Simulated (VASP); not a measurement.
# VAs (Pm-3m) in VASP: a series of runs

VAs is run at these levels: PBE; tasks: single point.

Everything below comes from runs of VASP 6.6.1. Logs are shortened: lines on timing, memory, paths and dates and some standing lists are left out, and cuts for length are marked.

## (1) The cell of the first run

Symmetry: Pm-3m, No. 221, cubic system. The conventional cell has a = 3.068 Å, b = 3.068 Å, c = 3.068 Å, α = 90.00°, β = 90.00°, γ = 90.00°. Within 3.5 Å of V (site symmetry m-3m) lie 8 As at 2.66 Å and 6 V at 3.07 Å. Within 3.5 Å of As (site symmetry m-3m) lie 8 V at 2.66 Å and 6 As at 3.07 Å.

## (2) Single point, PBE, collinear spin, zero start

INCAR reads:

```
ALGO     = Normal         # electronic algorithm
EDIFF    = 1E-6           # SCF threshold, eV
ENCUT    = 500            # plane-wave cutoff, eV
GGA      = PE             # functional
GGA_COMPAT= F            
ISIF     = 2              # what is computed and relaxed
ISMEAR   = -1             # smearing method
ISPIN    = 2              # spin polarisation
LASPH    = T              # aspherical terms in the spheres
LCHARG   = F              # write CHGCAR
LMAXMIX  = 4              # l up to which the mixer works
LORBIT   = 11             # projections on sites
LREAL    = F              # projectors in reciprocal space
LWAVE    = F              # write WAVECAR
MAGMOM   = 0 0            # initial moments
NBANDS   = 20             # bands
NELM     = 200            # most SCF steps
NUPDOWN  = 0.0            # fixed moment
PREC     = Accurate       # precision mode
SIGMA    = 0.05           # smearing width, eV
```

KPOINTS reads:

```
k-points
0
Gamma
  7 7 7
```

POSCAR reads:

```
VAs
1.0
    3.0681100000      0.0000000000      0.0000000000
    0.0000000000      3.0681100000      0.0000000000
    0.0000000000      0.0000000000      3.0681100000
V As
1 1
Direct
    0.0000000000      0.0000000000      0.0000000000
    0.5000000000      0.5000000000      0.5000000000
```

Potentials or basis: VASP PAW PBE potentials, release 64 (V_sv, As).

On the command line:

```sh
$ cat potpaw_PBE.64/V_sv/POTCAR potpaw_PBE.64/As/POTCAR > POTCAR
$ mpirun -np 1 vasp_std > vasp.out
```

OUTCAR:

```text
EDIFF = 1E-6
   ENCUT = 500
   GGA = PE
   ISIF = 2
   ISMEAR = -1
   ISPIN = 2
   LASPH = T
   LORBIT = 11
   LREAL = F
   NELM = 200
   NUPDOWN = 0.0
   PREC = Accurate

 ion  position               nearest neighbor table
   1  0.000  0.000  0.000-   2 2.66   2 2.66   2 2.66   2 2.66   2 2.66   2 2.66   2 2.66   2 2.66

   2  0.500  0.500  0.500-   1 2.66   1 2.66   1 2.66   1 2.66   1 2.66   1 2.66   1 2.66   1 2.66

  LATTYP: Found a simple cubic cell.
 ALAT       =     3.0681100000

  Lattice vectors:

 A1 = (   3.0681100000,   0.0000000000,   0.0000000000)
 A2 = (   0.0000000000,   3.0681100000,   0.0000000000)
 A3 = (   0.0000000000,   0.0000000000,   3.0681100000)

Analysis of symmetry for initial positions (statically):
=====================================================================
 Subroutine PRICEL returns:
 Original cell was already a primitive cell.

 Routine SETGRP: Setting up the symmetry group for a
 simple cubic supercell.

 Subroutine GETGRP returns: Found 48 space group operations
 (whereof 48 operations were pure point group operations)
 out of a pool of 48 trial point group operations.

The static configuration has the point symmetry O_h .

Analysis of symmetry for dynamics (positions and initial velocities):
=====================================================================
 Subroutine PRICEL returns:
 Original cell was already a primitive cell.

 Routine SETGRP: Setting up the symmetry group for a
 simple cubic supercell.

 Subroutine GETGRP returns: Found 48 space group operations
 (whereof 48 operations were pure point group operations)
 out of a pool of 48 trial point group operations.

The dynamic configuration has the point symmetry O_h .

Analysis of structural, dynamic, and magnetic symmetry:
=====================================================================
 Subroutine PRICEL returns:
 Original cell was already a primitive cell.

 Routine SETGRP: Setting up the symmetry group for a
 simple cubic supercell.

 Subroutine GETGRP returns: Found 48 space group operations
 (whereof 48 operations were pure point group operations)
 out of a pool of 48 trial point group operations.

The overall configuration has the point symmetry O_h .

 Subroutine INISYM returns: Found 48 space group operations
 (whereof 48 operations are pure point group operations),
 and found     1 'primitive' translations

----------------------------------------------------------------------------------------

                                     Primitive cell

  volume of cell :      28.8810

  direct lattice vectors                    reciprocal lattice vectors
     3.068110000  0.000000000  0.000000000     0.325933555  0.000000000  0.000000000
     0.000000000  3.068110000  0.000000000     0.000000000  0.325933555  0.000000000
     0.000000000  0.000000000  3.068110000     0.000000000  0.000000000  0.325933555

  length of vectors
     3.068110000  3.068110000  3.068110000     0.325933555  0.325933555  0.325933555

  position of ions in fractional coordinates (direct lattice)
     0.000000000  0.000000000  0.000000000
     0.500000000  0.500000000  0.500000000

  ion indices of the primitive-cell ions
   primitive index   ion index
                 1           1
                 2           2

----------------------------------------------------------------------------------------

 KPOINTS: k-points

Automatic generation of k-mesh.
 Grid dimensions read from file:
 generate k-points for:    7    7    7

 Generating k-lattice:

  Cartesian coordinates                     Fractional coordinates (reciprocal lattice)
     0.046561936  0.000000000  0.000000000     0.142857143  0.000000000  0.000000000
     0.000000000  0.046561936  0.000000000     0.000000000  0.142857143  0.000000000
     0.000000000  0.000000000  0.046561936     0.000000000  0.000000000  0.142857143

  Length of vectors
     0.046561936  0.046561936  0.046561936

  Shift w.r.t. Gamma in fractional coordinates (k-lattice)
     0.000000000  0.000000000  0.000000000

 Subroutine IBZKPT returns following result:
 ===========================================

 Found     20 irreducible k-points:

 Following reciprocal coordinates:
            Coordinates               Weight
  0.000000  0.000000  0.000000      1.000000
  0.142857  0.000000  0.000000      6.000000
  0.285714  0.000000  0.000000      6.000000
  0.428571  0.000000  0.000000      6.000000
  0.142857  0.142857  0.000000     12.000000
  0.285714  0.142857  0.000000     24.000000
[... 12 lines left out ...]
  0.428571  0.428571  0.285714     24.000000
  0.428571  0.428571  0.428571      8.000000
   k-points           NKPTS =     20   k-points in BZ     NKDIM =     20   number of bands    NBANDS=     20
   number of dos      NEDOS =    301   number of ions     NIONS =      2
   total plane-waves  NPLWV =  13824
   dimension x,y,z NGX =    24 NGY =   24 NGZ =   24
   dimension x,y,z NGXF=    48 NGYF=   48 NGZF=   48
   ions per type =               1   1
   NGX,Y,Z   is equivalent  to a cutoff of  13.00, 13.00, 13.00 a.u.
   NGXF,Y,Z  is equivalent  to a cutoff of  26.01, 26.01, 26.01 a.u.
 SYSTEM =  unknown system
   PREC   = accura    normal or accurate (medium, high low for compatibility)
   ISTART =      0    job   : 0-new  1-cont  2-samecut
   ICHARG =      2    charge: 1-file 2-atom 10-const
   ISPIN  =      2    spin polarized calculation?
   LNONCOLLINEAR =      F non collinear calculations
   LSORBIT =      F    spin-orbit coupling
   LASPH  =      T    aspherical Exc in radial PAW
   ENCUT  =  500.0 eV  36.75 Ry    6.06 a.u.   5.59  5.59  5.59*2*pi/ulx,y,z
   NELM   =    200;   NELMIN=  2; NELMDL= -5     # of ELM steps
   EDIFF  = 0.1E-05   stopping-criterion for ELM
   LREAL  =      F    real-space projection
   EDIFFG = 0.1E-04   stopping-criterion for IOM
   NSW    =      0    number of steps for IOM
   IBRION =     -1    ionic relax: 0-MD 1-quasi-New 2-CG
   NFREE  =      0    steps in history (QN), initial steepest desc. (CG)
   ISIF   =      2    stress and relaxation
   ISYM   =      2    0-nonsym 1-usesym 2-fastsym
   POTIM  = 0.5000    time-step for ionic-motion
   TEBEG  =    0.0;   TEEND  =   0.0 temperature during run
   PSTRESS=    0.0 pullay stress
   NELECT =      18.0000    total number of electrons
   NUPDOWN=       0.0000    fix difference up-down
   EMIN   =  10.00;   EMAX   =-10.00  energy-range for DOS
   EFERMI =   0.00;   METHOD = LEGACY
   ISMEAR =    -1;   SIGMA  =   0.05  broadening in eV -4-tet -1-fermi 0-gaus
   EFERMI_NEDOS =   21; number of points for ismear=-14 and -15
   IALGO  =     38    algorithm
   IMIX   =      4    mixing-type and parameters
     AMIX     =   0.40;   BMIX     =  1.00
     AMIX_MAG =   1.60;   BMIX_MAG =  1.00
  volume/ion in A,a.u.               =      14.44        97.45
  Fermi-wavevector in a.u.,A,eV,Ry     =   1.398389  2.642572 26.606090  1.955492
  Thomas-Fermi vector in A             =   2.521552
   LORBIT       =     11    0 simple, 1 ext, 2 COOP (PROOUT), +10 PAW based schemes
   GGA     = PE    functional components
   LHFCALC =     F    Hartree Fock is set to
   AEXX    =    0.0000 exact exchange contribution
   IVDW    =     0    specifies the selected vdW correction
   LEPSILON=     F    determine dielectric tensor
   LRPA    =     F    only Hartree local field effects (RPA)
 spin polarized calculation
  energy-cutoff  :      500.00
  volume of cell :       28.88
 maximum number of plane-waves:       742
 NGX is ok and might be reduce to    24
   NGX = 11   NGY = 11   NGZ = 11

 number of electron      17.9999995 magnetization       0.0000000

 number of electron      17.9999995 magnetization      -0.0000000

 Free energy of the ion-electron system (eV)
  ---------------------------------------------------
  ext. energy  EPLUGINS =         0.00000000
  ---------------------------------------------------
  free energy    TOTEN  =       -14.04617378 eV

  energy without entropy =      -14.02848059  energy(sigma->0) =      -14.03732719

 E-fermi :   9.5014     XC(G=0): -12.2568

 val. band max:        9.4905936936   @ k =   0.1429   0.1429   0.1429
 cond. band min:       9.5528743015   @ k =   0.4286   0.2857   0.2857
 fundamental gap:      0.0622806080
 Fermi energy:         9.5013723229

 spin component 1

 k-point     1 :       0.0000    0.0000    0.0000
  band No.  band energies     occupation
      1     -54.7665      1.00000
      2     -28.5696      1.00000
      3     -28.5696      1.00000
      4     -28.5696      1.00000
      5      -4.7113      1.00000
      6       7.5597      1.00000
[... 12 lines left out ...]
     19      28.3871      0.00000
     20      29.2031      0.00000

 k-point     2 :       0.1429    0.0000    0.0000
  band No.  band energies     occupation
      1     -54.7642      1.00000
      2     -28.5969      1.00000
      3     -28.5669      1.00000
      4     -28.5669      1.00000
      5      -4.4151      1.00000
      6       6.6394      1.00000
[... 12 lines left out ...]
     19      27.1416      0.00000
     20      27.4414      0.00000
[... 372 lines left out ...]
      2     -28.6742      1.00000
      3     -28.6733      1.00000
      4     -28.6237      1.00000
      5      -0.3447      1.00000
      6       4.4034      1.00000
[... 12 lines left out ...]
     19      30.5613      0.00000
     20      31.6666      0.00000

 k-point    20 :       0.4286    0.4286    0.4286
  band No.  band energies     occupation
      1     -54.7326      1.00000
      2     -28.6678      1.00000
      3     -28.6665      1.00000
      4     -28.6665      1.00000
      5       0.6338      1.00000
      6       4.2609      1.00000
[... 12 lines left out ...]
     19      31.6172      0.00000
     20      34.1781      0.00000
 Fermi energy:         9.5013725802

 spin component 2

 k-point     1 :       0.0000    0.0000    0.0000
  band No.  band energies     occupation
      1     -54.7665      1.00000
      2     -28.5696      1.00000
      3     -28.5696      1.00000
      4     -28.5696      1.00000
      5      -4.7113      1.00000
      6       7.5597      1.00000
[... 12 lines left out ...]
     19      28.3871      0.00000
     20      29.2032      0.00000

 k-point     2 :       0.1429    0.0000    0.0000
  band No.  band energies     occupation
      1     -54.7642      1.00000
      2     -28.5969      1.00000
      3     -28.5669      1.00000
      4     -28.5669      1.00000
      5      -4.4151      1.00000
      6       6.6394      1.00000
[... 12 lines left out ...]
     19      27.1416      0.00000
     20      27.4414      0.00000
[... 373 lines left out ...]
      3     -28.6733      1.00000
      4     -28.6237      1.00000
      5      -0.3447      1.00000
      6       4.4034      1.00000
[... 12 lines left out ...]
     19      30.5613      0.00000
     20      31.6580      0.00000

 k-point    20 :       0.4286    0.4286    0.4286
  band No.  band energies     occupation
      1     -54.7326      1.00000
      2     -28.6678      1.00000
      3     -28.6665      1.00000
      4     -28.6665      1.00000
      5       0.6338      1.00000
      6       4.2609      1.00000
[... 12 lines left out ...]
     19      31.6172      0.00000
     20      34.1781      0.00000

------------------------ aborting loop because EDIFF is reached ----------------------------------------

  FORCE on cell =-STRESS in cart. coord.  units (eV):
  Direction    XX          YY          ZZ          XY          YZ          ZX
  --------------------------------------------------------------------------------------
  -------------------------------------------------------------------------------------
  Total        0.0913367      0.0913367      0.0913367     -0.0000000      0.0000000      0.0000000
  in kB        5.0669074      5.0669074      5.0669074     -0.0000000      0.0000000      0.0000000
  external PRESSURE =       5.0669074 kB  Pullay stress =       0.0000000 kB

 VOLUME and BASIS-vectors are now :
 -----------------------------------------------------------------------------
  energy-cutoff  :      500.00
  volume of cell :       28.88
      direct lattice vectors                 reciprocal lattice vectors
     3.068110000  0.000000000  0.000000000     0.325933555  0.000000000  0.000000000
     0.000000000  3.068110000  0.000000000     0.000000000  0.325933555  0.000000000
     0.000000000  0.000000000  3.068110000     0.000000000  0.000000000  0.325933555

 POSITION                                       TOTAL-FORCE (eV/Angst)
 -----------------------------------------------------------------------------------
      0.00000      0.00000      0.00000         0.000000      0.000000      0.000000
      1.53405      1.53405      1.53405         0.000000      0.000000      0.000000
 -----------------------------------------------------------------------------------
    total drift:                                0.000000      0.000000      0.000000

  FREE ENERGIE OF THE ION-ELECTRON SYSTEM (eV)
  ---------------------------------------------------
  free  energy   TOTEN  =       -14.0461737779 eV

  energy  without entropy=      -14.0284805937  energy(sigma->0) =      -14.03732719

 total charge

# of ion       s       p       d       tot
------------------------------------------
    1        2.220   6.165   3.122  11.507
    2        1.228   1.535   0.077   2.840
--------------------------------------------------
tot          3.448   7.699   3.199  14.347

 magnetization (x)

# of ion       s       p       d       tot
------------------------------------------
    1       -0.000   0.000   0.000   0.000
    2        0.000   0.000   0.000   0.000
--------------------------------------------------
tot          0.000   0.000   0.000   0.000
```

Wall time 28 s (1 thread of Intel Xeon (Emerald Rapids), shared host); peak memory 0.15 GiB.

Results:

```yaml
Free_energy: -14.0462 eV
Pressure: 0.5 GPa
Net_moment: 0.00 μB per cell
Valence_electrons_inside_the_program's_atomic_spheres: V 11.51; As 2.84
```

Caveat: the total moment is fixed, so each spin has its own Fermi level.

(Part 1 of 2 ends here.)
